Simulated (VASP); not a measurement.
Calculation: SCAN meta-GGA, VASP's PBE PAW potentials (set 64) (plane waves; VASP 6.6.1).

VASP input:

**POSCAR**
```
EuO
1
   -0.0000000000     2.4550204114     2.4550204114
    2.4550204114    -0.0000000000     2.4550204114
    2.4550204114     2.4550204114     0.0000000000
Eu O
1 1
Direct
  1.0000000000   0.0000000000   1.0000000000
  0.5000000000   0.5000000000   0.5000000000
```

File KPOINTS:
```
Automatic mesh
0
Gamma
8 8 8
0 0 0
```

**INCAR**
```
SYSTEM = EuO
PREC = Accurate
ENCUT = 520
EDIFF = 1E-6
NELM = 100
ALGO = Normal
LREAL = .FALSE.
LASPH = .TRUE.
ISMEAR = 0
SIGMA = 0.05
METAGGA = SCAN
LMIXTAU = .TRUE.
LMAXMIX = 6
LWAVE = .FALSE.
LCHARG = .FALSE.
IBRION = 2
ISIF = 3
NSW = 60
EDIFFG = -0.01
```

POTCAR, in this order: Eu_2 O (PBE.64 set). Program: vasp_std.

Output of the run:

### OSZICAR
```
       N       E                     dE             d eps       ncg     rms          rms(c)
DAV:   1     0.444688971194E+02    0.44469E+02   -0.66546E+03   686   0.127E+03
DAV:   2    -0.514634237291E+02   -0.95932E+02   -0.88621E+02   936   0.324E+02
DAV:   3    -0.596338852325E+02   -0.81705E+01   -0.80463E+01   995   0.972E+01
DAV:   4    -0.597538985798E+02   -0.12001E+00   -0.11943E+00  1016   0.102E+01
DAV:   5    -0.597559913231E+02   -0.20927E-02   -0.20910E-02   951   0.855E-01    0.191E+01
DAV:   6    -0.554730443040E+02    0.42829E+01   -0.86177E+00   974   0.319E+01    0.165E+01
DAV:   7    -0.554367967172E+02    0.36248E-01   -0.66187E-01   980   0.106E+01    0.100E+01
DAV:   8    -0.547442462683E+02    0.69255E+00   -0.59882E-01   886   0.107E+01    0.586E-01
DAV:   9    -0.553276420228E+02   -0.58340E+00   -0.47430E-01   948   0.846E+00    0.168E+00
DAV:  10    -0.554798192335E+02   -0.15218E+00   -0.70332E-02   959   0.271E+00    0.103E+00
DAV:  11    -0.554825919467E+02   -0.27727E-02   -0.21972E-03  1007   0.560E-01    0.853E-01
DAV:  12    -0.554881517490E+02   -0.55598E-02   -0.39741E-02   880   0.172E+00    0.903E-02
DAV:  13    -0.554883446030E+02   -0.19285E-03   -0.21336E-03   949   0.548E-01    0.182E-01
DAV:  14    -0.554884468515E+02   -0.10225E-03   -0.38338E-04   793   0.203E-01    0.972E-02
DAV:  15    -0.554881377387E+02    0.30911E-03   -0.13885E-04   802   0.168E-01    0.798E-02
DAV:  16    -0.554880791817E+02    0.58557E-04   -0.24477E-04   767   0.136E-01    0.519E-03
DAV:  17    -0.554880583351E+02    0.20847E-04   -0.27825E-05   962   0.590E-02    0.111E-02
DAV:  18    -0.554880639756E+02   -0.56405E-05   -0.18679E-06   573   0.131E-02    0.560E-03
DAV:  19    -0.554880714623E+02   -0.74867E-05   -0.18675E-06   485   0.133E-02    0.433E-04
DAV:  20    -0.554880716295E+02   -0.16722E-06   -0.29078E-07   373   0.103E-02
   1 F= -.55488072E+02 E0= -.55488072E+02  d E =-.554881E+02
```

File OUTCAR:
```
------------------------ aborting loop because EDIFF is reached ----------------------------------------
  FORCE on cell =-STRESS in cart. coord.  units (eV):
  Direction    XX          YY          ZZ          XY          YZ          ZX
  --------------------------------------------------------------------------------------
  Total       -0.0045141     -0.0045141     -0.0045141      0.0000000     -0.0000000     -0.0000000
  in kB       -0.2443941     -0.2443941     -0.2443941      0.0000000     -0.0000000     -0.0000000
  external PRESSURE =      -0.2443941 kB  Pullay stress =       0.0000000 kB
  volume of cell :       29.59
      direct lattice vectors                 reciprocal lattice vectors
     0.000000000  2.455020411  2.455020411    -0.203664294  0.203664294  0.203664294
     2.455020411  0.000000000  2.455020411     0.203664294 -0.203664294  0.203664294
     2.455020411  2.455020411  0.000000000     0.203664294  0.203664294 -0.203664294
 POSITION                                       TOTAL-FORCE (eV/Angst)
 -----------------------------------------------------------------------------------
      0.00000      0.00000      0.00000         0.000000     -0.000000      0.000000
      2.45502      2.45502      2.45502        -0.000000      0.000000     -0.000000
 -----------------------------------------------------------------------------------
    total drift:                                0.000000      0.000000      0.000000
  FREE ENERGIE OF THE ION-ELECTRON SYSTEM (eV)
  ---------------------------------------------------
  free  energy   TOTEN  =       -55.4880716295 eV

  energy  without entropy=      -55.4880716295  energy(sigma->0) =      -55.48807163

 reached required accuracy - stopping structural energy minimisation
```
(Selected blocks of OUTCAR.)

The 4f electrons are frozen in the core of the lanthanide potential, so 4f levels, which can set the real gap, and their magnetism are missing.

The compound is EuO in the rock salt structure. It was relaxed first, which changed the volume by -13 %. The start is the result of an earlier pass.
